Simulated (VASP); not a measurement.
A cell of AgCl (rock salt) near equilibrium:

```xyz
2
Lattice="0.0000 2.7985 2.7985 2.7985 0.0000 2.7985 2.7985 2.7985 0.0000" Properties=species:S:1:pos:R:3 pbc="T T T"
Ag     0.0000     0.0000     0.0000
Cl     2.7985     2.7985     2.7985
```

All values below come from PBE GGA, VASP's PBE PAW potentials (set 64) (plane waves; VASP 6.6.1).

```csv
run,ΔE (meV/atom),σxx,σyy,σzz,"largest shear component, with its sign (GPa)",gap (eV)
as it is,0.0,0.21,0.21,0.21,0.00,0.92
after one change,7.1,1.81,2.39,2.39,0.00,0.84
```
Stress is in GPa, positive when the cell is compressed; gaps are those on the k-mesh, and 0.00 means metallic.

### Question
Which change was made?
A. uniaxial strain of +4.0 % along z
B. biaxial strain of -2.0 % in the yz plane
C. isotropic strain of +2.0 %
D. uniaxial strain of +1.5 % along z

### Answer
B, biaxial strain of -2.0 % in the yz plane

The compound is AgCl in the rock salt structure.
